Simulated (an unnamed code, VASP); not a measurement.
# C119N ((10,0) graphene nanotube bundle) in two plane-wave programs, part 2 of 2

One calculation is typed for both programs; each brings its own data sets. How far apart do they land? Of the first pair: The structure shown is the start of the unnamed-code relaxation below; VASP solves that cell, so the two are compared at the walk's first step.

VASP 6.6.1 and the unnamed code.

So far. Step 3 (VASP: single point, PBE with D3(BJ), start cell, pair 1): The run ends at a pressure of 1.26 GPa, with forces up to 0.80 eV/Å.

## 6. VASP: single point, PBE with D3(BJ), relaxed atoms in a fixed cell, pair 2

Level of this step: PBE with D3(BJ); plane waves and PAW (N, C) (VASP).

The same cell, functional, mesh and smearing now go to VASP, with its own data sets.

INCAR

```
SYSTEM = C119N
PREC = Accurate
ENCUT = 520
EDIFF = 1E-06
NELM = 120
ISMEAR = -1
SIGMA = 0.025
LREAL = Auto
ALGO = Normal
GGA = PE
IVDW = 12
NBANDS = 336
LORBIT = 11
LWAVE = .FALSE.
LCHARG = .FALSE.
ISIF = 2
LASPH = .TRUE.
GGA_COMPAT = .FALSE.
KPAR = 4
```

POSCAR

```
C119N
1.0
   11.1304200000      0.0000000000      0.0000000000
   -5.5652100000      9.6392300000      0.0000000000
    0.0000000000      0.0000000000     12.7825300000
N C
1 119
Direct
    0.3780100000      0.0495300000      0.1117500000
    0.4039300000      0.1698900000      0.0564300000
    0.3932400000      0.2741500000      0.1112600000
    0.3480000000      0.3550600000      0.0554400000
    0.4100000000      0.1723600000      0.2767300000
    0.3950600000      0.2758900000      0.2226600000
    0.2670300000      0.4007000000      0.1110900000
[... 1 atom line left out ...]
    0.3485000000      0.3550700000      0.2777600000
    0.2668800000      0.4004000000      0.2221900000
[... 4 atom lines left out ...]
    0.7869600000      0.1994500000      0.1106500000
    0.6888400000      0.0787200000      0.0554600000
[... 1 atom line left out ...]
    0.7869900000      0.1993700000      0.2222700000
    0.6209800000      0.9501900000      0.1107700000
    0.5905900000      0.8268700000      0.0555500000
    0.6890300000      0.0787000000      0.2774200000
    0.6211500000      0.9501800000      0.2220800000
[... 2 atom lines left out ...]
    0.5906800000      0.8269300000      0.2773400000
[... 5 atom lines left out ...]
    0.9645700000      0.6300900000      0.1111700000
    0.0925800000      0.7022200000      0.0556600000
[... 1 atom line left out ...]
    0.9647000000      0.6303600000      0.2222700000
    0.2104200000      0.8037100000      0.1113700000
    0.3090200000      0.9227800000      0.0563100000
    0.0930800000      0.7021100000      0.2777300000
    0.2109900000      0.8024000000      0.2226800000
    0.3131800000      0.9219700000      0.2768900000
    0.3797800000      0.0497900000      0.2211100000
    0.3829900000      0.0502800000      0.4446000000
    0.4112500000      0.1725100000      0.3885600000
    0.3991300000      0.2772300000      0.4439200000
[... 12 atom lines left out ...]
    0.6891000000      0.0786300000      0.3888500000
[... 19 atom lines left out ...]
    0.3143900000      0.9222700000      0.3884200000
[... 4 atom lines left out ...]
    0.3837300000      0.0503500000      0.7788100000
[... 1 atom line left out ...]
    0.3989900000      0.2771700000      0.7781900000
[... 1 atom line left out ...]
    0.4088500000      0.1714500000      0.9456700000
    0.3977900000      0.2769000000      0.8901000000
[... 2 atom lines left out ...]
    0.3486000000      0.3551100000      0.9444500000
[... 8 atom lines left out ...]
    0.7871400000      0.1993300000      0.8888900000
[... 2 atom lines left out ...]
    0.6890400000      0.0787100000      0.9440100000
    0.6215100000      0.9502100000      0.8887100000
[... 2 atom lines left out ...]
    0.5908100000      0.8269500000      0.9439700000
[... 9 atom lines left out ...]
    0.2142500000      0.8022200000      0.7782400000
[... 1 atom line left out ...]
    0.0932500000      0.7021600000      0.9444500000
    0.2132600000      0.8021300000      0.8902100000
    0.3129800000      0.9224700000      0.9459500000
    0.3831000000      0.0502600000      0.8891700000
```

KPOINTS

```
Automatic mesh
0
Gamma
2 2 1
0 0 0
```

The projector-augmented-wave data sets are N and C (PBE family, release 64).

The run is started by

```console
> mpirun -np 16 vasp_std
```

Numbers of over 12 decimals in the logs are rounded to 6 here.

What it wrote:

```text
[banner, memory and clock lines left out]
running   16 mpi-ranks, on    1 nodes
[...]
[... a notice as in an earlier step ...]

 LDA part: xc-table for (Slater+PW92), standard interpolation
 POSCAR, INCAR and KPOINTS ok, starting setup
[...]
entering main loop
       N       E                     dE             d eps       ncg     rms          rms(c)
DAV:   1     0.248675959023E+04    0.24868E+04   -0.23496E+05  2712   0.130E+03
DAV:   2    -0.880055015015E+03   -0.33668E+04   -0.31882E+04  3320   0.298E+02
DAV:   3    -0.115407374229E+04   -0.27402E+03   -0.26999E+03  3216   0.832E+01
DAV:   4    -0.116145817089E+04   -0.73844E+01   -0.73452E+01  3504   0.147E+01
[...]
DAV:  17    -0.108778571046E+04   -0.18088E-05   -0.16083E-06  2480   0.250E-03    0.152E-03
DAV:  18    -0.108778571166E+04   -0.12026E-05   -0.40747E-07  1904   0.130E-03    0.538E-04
DAV:  19    -0.108778571185E+04   -0.19055E-06   -0.81752E-08  1952   0.580E-04
   1 F= -.11025074E+04 E0= -.11025010E+04  d E =-.127624E-01
```

From OUTCAR (step 6):

```text
  FREE ENERGIE OF THE ION-ELECTRON SYSTEM (eV)
  ---------------------------------------------------
  free  energy   TOTEN  =     -1102.5073660427 eV

  energy  without entropy=    -1102.4946036356  energy(sigma->0) =    -1102.50098484
```

The run ends at a pressure of 1.13 GPa, with forces up to 0.041 eV/Å.

## 7. Side by side

The largest component of a force difference here is 18 meV/Å. Where the cell holds vacuum, a pressure given here is an average over it and none of the material.

## 8. The unnamed code: relaxation, PBE with D3(BJ)

The two programs are compared at the cell with which this relaxation starts, whose forces are those of its first step.

The structure compared here is the start of the unnamed-code relaxation; VASP solves that cell, so the two are compared at the walk's first step.

input.yaml

```yaml
crystal:
  lattice:
    - [11.13042, 0.0, 0.0]
    - [-5.56521, 9.63923, 0.0]
    - [0.0, 0.0, 12.78253]
  atoms:
    - { symbol: C, position: [0.37865, 0.05042, 0.11094] }
    - { symbol: C, position: [0.40874, 0.17342, 0.05577] }
    - { symbol: C, position: [0.39803, 0.27879, 0.11091] }
    - { symbol: C, position: [0.34851, 0.35642, 0.05573] }
    - { symbol: C, position: [0.40859, 0.17342, 0.27758] }
    - { symbol: C, position: [0.39801, 0.27882, 0.2224] }
    - { symbol: C, position: [0.26627, 0.40043, 0.11091] }
    - { symbol: C, position: [0.15764, 0.40515, 0.05574] }
    - { symbol: C, position: [0.34856, 0.35651, 0.27757] }
    - { symbol: C, position: [0.2663, 0.40049, 0.22239] }
    - { symbol: C, position: [0.03332, 0.36991, 0.11092] }
    - { symbol: C, position: [0.9053, 0.29923, 0.05575] }
    - { symbol: C, position: [0.15771, 0.40528, 0.27757] }
    - { symbol: C, position: [0.03334, 0.36997, 0.22242] }
    - { symbol: C, position: [0.78603, 0.19864, 0.1109] }
    - { symbol: C, position: [0.68827, 0.07777, 0.05575] }
    - { symbol: C, position: [0.90532, 0.29934, 0.27759] }
    - { symbol: C, position: [0.78607, 0.19869, 0.22242] }
    - { symbol: C, position: [0.62142, 0.94954, 0.11093] }
    - { symbol: C, position: [0.59125, 0.82652, 0.05576] }
    - { symbol: C, position: [0.68834, 0.07783, 0.27759] }
    - { symbol: C, position: [0.62149, 0.94955, 0.22244] }
    - { symbol: C, position: [0.60182, 0.72109, 0.11092] }
    - { symbol: C, position: [0.65141, 0.6435, 0.05575] }
    - { symbol: C, position: [0.59132, 0.82652, 0.27759] }
    - { symbol: C, position: [0.6018, 0.72106, 0.22242] }
    - { symbol: C, position: [0.73378, 0.59965, 0.11092] }
    - { symbol: C, position: [0.84235, 0.59486, 0.05575] }
    - { symbol: C, position: [0.6514, 0.64347, 0.2776] }
    - { symbol: C, position: [0.73378, 0.59962, 0.22242] }
[... 81 lines left out ...]
    - { symbol: C, position: [0.09468, 0.70065, 0.72243] }
    - { symbol: C, position: [0.84238, 0.59489, 0.94426] }
    - { symbol: C, position: [0.96673, 0.63008, 0.88909] }
    - { symbol: C, position: [0.21397, 0.80131, 0.77756] }
    - { symbol: C, position: [0.31171, 0.92218, 0.72239] }
    - { symbol: C, position: [0.09474, 0.70079, 0.94425] }
    - { symbol: C, position: [0.21403, 0.80135, 0.88909] }
    - { symbol: "N", position: [0.31188, 0.92221, 0.94424] }
    - { symbol: C, position: [0.37873, 0.05048, 0.88906] }
kpoints:
  mp_grid: { grid: [2, 2, 1] }
hamiltonian:
  xc: pbe
  dispersion: d3bj
scf:
  occupations: { method: fermi_dirac, width: 0.025 }
output:
  forces: true
  eigenvalues: true
relax:
  f_tol: 0.05
  max_steps: 90
```

Atom lines that are left out differ too.

The run is started by

```console
> dft run input.yaml --threads 8 --pin off --max-ram 15872MiB --backend cpu --events-out ev --progress --plain --runs-dir out
```

What it wrote:

```text
[...]
Crystal: 120 atoms, lattice volume = 1371.421 Å³
Basis set: ecut = 420 eV, 26869 PW (Γ), exchange–correlation on 150×150×180 points (8 copies of the dense FFT grid, shifted against one another)
Bands: 361, of which v1, the nominal top of the filled ones, is band 241 counted from 1 (240 counted from 0)
Symmetry: 1 space group operations
[...]
k-points: 4
[...]
- { symbol: C, position: [0.688723, 0.078413, 0.055461] }
    - { symbol: C, position: [0.905856, 0.300079, 0.277461] }
    - { symbol: C, position: [0.786818, 0.199226, 0.222263] }
    - { symbol: C, position: [0.621821, 0.949894, 0.110774] }
    - { symbol: C, position: [0.591008, 0.826724, 0.055617] }
    - { symbol: C, position: [0.688835, 0.078366, 0.277493] }
[...]
- { symbol: C, position: [0.315470, 0.920670, 0.722470] }
    - { symbol: C, position: [0.093085, 0.705216, 0.944587] }
    - { symbol: C, position: [0.211697, 0.803963, 0.889716] }
    - { symbol: N, position: [0.311353, 0.921750, 0.945078] }
    - { symbol: C, position: [0.374726, 0.048680, 0.889623] }
```

Elapsed: 1.8 min, on 8 threads of Arm Neoverse V2, shared host; peak memory 8.8 GiB.

## 9. VASP: single point, PBE with D3(BJ), start cell, pair 3

The same cell, functional, mesh and smearing now go to VASP, with its own data sets.

INCAR is that of step 6.

POSCAR

```
C119N
1.0
   11.1304200000      0.0000000000      0.0000000000
   -5.5652100000      9.6392300000      0.0000000000
    0.0000000000      0.0000000000     12.7825300000
C N
119 1
Direct
    0.3786462800      0.0504189650      0.1109404789
    0.4087355515      0.1734163413      0.0557714318
    0.3980274609      0.2787878285      0.1109091862
    0.3485083096      0.3564185106      0.0557323159
    0.4085918013      0.1734163413      0.2775819810
[... 10 atom lines left out ...]
    0.6882652769      0.0777655477      0.0557479623
[... 2 atom lines left out ...]
    0.6214203607      0.9495364256      0.1109326557
    0.5912488399      0.8265183007      0.0557636086
[... 1 atom line left out ...]
    0.6214884386      0.9495467999      0.2224364034
[... 5 atom lines left out ...]
    0.8423514326      0.5948607928      0.0557479623
[... 2 atom lines left out ...]
    0.9666675617      0.6299880800      0.1109326557
    0.0946978135      0.7007509936      0.0557714318
[... 2 atom lines left out ...]
    0.2140141449      0.8013295668      0.1109091862
    0.3118500830      0.9221794687      0.0557401391
    0.0946974411      0.7006783737      0.2775585115
    0.2140037706      0.8013088182      0.2224207571
    0.3117049429      0.9221587201      0.2776210969
    0.3785512490      0.0504085907      0.2224520498
[... 4 atom lines left out ...]
    0.4085700353      0.1734267156      0.6108884548
[... 31 atom lines left out ...]
    0.0946417725      0.7005850052      0.6109275707
[... 1 atom line left out ...]
    0.3115819413      0.9222002172      0.6109119243
[... 1 atom line left out ...]
    0.3786438727      0.0504500878      0.7775612496
    0.4086598791      0.1734267156      0.7223922025
    0.3980751626      0.2788293256      0.7775612496
[... 1 atom line left out ...]
    0.4087884403      0.1734682127      0.9442262213
    0.3980789598      0.2788189513      0.8890728205
[... 2 atom lines left out ...]
    0.3485134967      0.3564288849      0.9442418676
[... 6 atom lines left out ...]
    0.6883271501      0.0778174190      0.7224234952
[... 1 atom line left out ...]
    0.7859923849      0.1986673209      0.8890962900
    0.6214383295      0.9495364256      0.7775612496
    0.5913452608      0.8265494236      0.7224078488
    0.6882255421      0.0777759219      0.9442418676
    0.6213598774      0.9495053028      0.8890571741
[... 2 atom lines left out ...]
    0.5912398555      0.8265183007      0.9442418676
    0.6018567124      0.7211260650      0.8890806437
[... 4 atom lines left out ...]
    0.9666803434      0.6299777057      0.7776238350
    0.0946818797      0.7006472509      0.7224313184
    0.8423849628      0.5948919156      0.9442575140
    0.9667322147      0.6300814484      0.8890884668
    0.2139678330      0.8013088182      0.7775612496
    0.3117063328      0.9221794687      0.7223922025
    0.0947455152      0.7007924907      0.9442496908
    0.2140335035      0.8013503153      0.8890884668
    0.3787313092      0.0504812106      0.8890571741
    0.3118836132      0.9222105915      0.9442418676
```

KPOINTS is that of step 6.

Potentials, in the order of the species: C and N (PBE family, release 64).

The run is started by

```console
> mpirun -np 16 vasp_std
```

What it wrote:

```text
[banner, memory and clock lines left out]
running   16 mpi-ranks, on    1 nodes
[...]
[... a notice as in an earlier step ...]

 LDA part: xc-table for (Slater+PW92), standard interpolation
 POSCAR, INCAR and KPOINTS ok, starting setup
[...]
entering main loop
       N       E                     dE             d eps       ncg     rms          rms(c)
DAV:   1     0.248765101401E+04    0.24877E+04   -0.23497E+05  2712   0.130E+03
DAV:   2    -0.880336657374E+03   -0.33680E+04   -0.31891E+04  3344   0.298E+02
DAV:   3    -0.115433292825E+04   -0.27400E+03   -0.27003E+03  3232   0.832E+01
DAV:   4    -0.116166528489E+04   -0.73324E+01   -0.72950E+01  3464   0.147E+01
[...]
DAV:  17    -0.108768462373E+04   -0.18889E-05   -0.17591E-06  2496   0.270E-03    0.185E-03
DAV:  18    -0.108768462499E+04   -0.12646E-05   -0.61911E-07  2032   0.161E-03    0.652E-04
DAV:  19    -0.108768462532E+04   -0.32168E-06   -0.11607E-07  1888   0.709E-04
   1 F= -.11023959E+04 E0= -.11023846E+04  d E =-.227198E-01
```

From OUTCAR (step 9):

```text
  FREE ENERGIE OF THE ION-ELECTRON SYSTEM (eV)
  ---------------------------------------------------
  free  energy   TOTEN  =     -1102.3959194969 eV

  energy  without entropy=    -1102.3731997223  energy(sigma->0) =    -1102.38455961
```

The run ends at a pressure of 1.27 GPa, with forces up to 0.79 eV/Å.

## 10. Differences

Forces on 10 of the 120 atoms, those with the largest forces and the largest differences (eV/Å; atoms numbered as in POSCAR):

| atom | unnamed code x, y, z | VASP x, y, z |
| --- | --- | --- |
| C8 | 0.038, 0.013, -0.093 | 0.024, 0.021, -0.087 |
| C36 | -0.034, -0.009, -0.692 | -0.018, -0.014, -0.690 |
| C53 | 0.029, 0.001, 0.076 | 0.016, 0.011, 0.072 |
| C79 | 0.107, -0.031, 0.620 | 0.118, -0.038, 0.617 |
| C81 | 0.140, -0.292, 0.717 | 0.154, -0.291, 0.720 |
| C85 | -0.038, -0.407, 0.168 | -0.024, -0.405, 0.163 |
| C115 | 0.230, 0.267, 0.628 | 0.242, 0.261, 0.626 |
| C116 | 0.162, -0.069, -0.669 | 0.176, -0.073, -0.668 |
| C117 | 0.172, 0.420, 0.141 | 0.179, 0.408, 0.138 |
| C119 | -0.342, -0.156, -0.126 | -0.324, -0.156, -0.126 |

The forces differ by 7.9 meV/Å r.m.s., which is 6.1 % of the r.m.s. force of 0.130 eV/Å (both taken over all components). Where the cell holds vacuum, a pressure given here is an average over it and none of the material.

## 11. Results

```yaml
r_m_s_force_difference_single_point_pbe_with_d3_bj_start_cell_pair_1: 8.0 meV/Å
r_m_s_force_difference_single_point_pbe_with_d3_bj_relaxed_atoms_in_a_fixed_cell_pair_2: 7.8 meV/Å
r_m_s_force_difference_single_point_pbe_with_d3_bj_start_cell_pair_3: 7.9 meV/Å
```

What this shows: The r.m.s. force difference is 8.0 meV/Å (single point, PBE with D3(BJ), start cell, pair 1), within the 12 meV/Å picked in this series as the mark of a large difference. 1 further pair of this series is not shown here. Such differences can come from data sets, numerical settings and the points named under the comparisons, not from the functional's error against experiment.

[Lines on the potential files, build, host, timing and source positions are cut from VASP's logs without a mark.]

[Logs are printed without paths, hosts, clocks, repeated set-up lines and the standing remarks that a program may print on its own settings, such as how far it seeks lower states.]

[Hosts, paths, dates, database ids (printed as entryN), source tags and the programs' standing remarks are cut or masked in the printed files.]

[VASP runs that did not converge can be left out without a line of their own.]
